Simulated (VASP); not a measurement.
A convergence study with VASP on YN (rock salt): a few settings are varied, all else stays as given below, so the limit is that of these other settings. The cell's lengths are 1 % over those of the tabulated start and one atom is moved, so it is off equilibrium.

```yaml
crystal:
  lattice:
    - [0.00000, 2.46440, 2.46440]
    - [2.46440, 0.00000, 2.46440]
    - [2.46440, 2.46440, 0.00000]
  atoms:
    - { symbol: Y, position: [0.00000, 0.00000, 0.00000] }
    - { symbol: N, position: [0.48770, 0.51229, 0.51230] }
```

Method: PBE GGA, VASP's PBE PAW potentials (set 64) (plane waves; VASP 6.6.1). The last row used: 900 eV cut-off, 8×8×8 Γ-centred mesh, Gaussian smearing of 0.050 eV, potentials Y_sv N_h.

Energies of different potentials or hybrids have different zeros.

| setting | E (eV/atom) | pressure (GPa) | largest force (eV/Å) | plane waves |
|---|---|---|---|---|
| ENCUT = 300, POTCAR Y_sv N | -9.1116 | -16.32 | 0.063 | 363 |
| ENCUT = 400, POTCAR Y_sv N | -9.1137 | -4.48 | 0.079 | 560 |
| ENCUT = 520, POTCAR Y_sv N | -9.1112 | -2.17 | 0.077 | 821 |
| ENCUT = 700, POTCAR Y_sv N | -9.1136 | -2.28 | 0.077 | 1283 |
| ENCUT = 900, POTCAR Y_sv N | -9.1146 | -2.12 | 0.078 | 1856 |
| ENCUT = 300, POTCAR Y_sv N_s | -9.1132 | -2.97 | 0.074 | 363 |
| ENCUT = 400, POTCAR Y_sv N_s | -9.1139 | -2.26 | 0.076 | 560 |
| ENCUT = 520, POTCAR Y_sv N_s | -9.1161 | -2.21 | 0.077 | 821 |
| ENCUT = 700, POTCAR Y_sv N_s | -9.1163 | -2.14 | 0.077 | 1283 |
| ENCUT = 900, POTCAR Y_sv N_s | -9.1164 | -2.13 | 0.077 | 1856 |
| ENCUT = 300, POTCAR Y_sv N_h | -8.8284 | -57.65 | 0.071 | 363 |
| ENCUT = 400, POTCAR Y_sv N_h | -8.8951 | -38.68 | 0.100 | 560 |
| ENCUT = 520, POTCAR Y_sv N_h | -9.0482 | -18.44 | 0.080 | 821 |
| ENCUT = 700, POTCAR Y_sv N_h | -9.1085 | -5.25 | 0.075 | 1283 |
| ENCUT = 900, POTCAR Y_sv N_h | -9.1148 | -2.33 | 0.075 | 1856 |

Left out are rungs that failed or repeat a setting and relaxations that didn't move; long series are thinned to 24 rows.

The compound is YN in the rock salt structure. The cell was not relaxed at this level, it is distorted from the ideal structure.
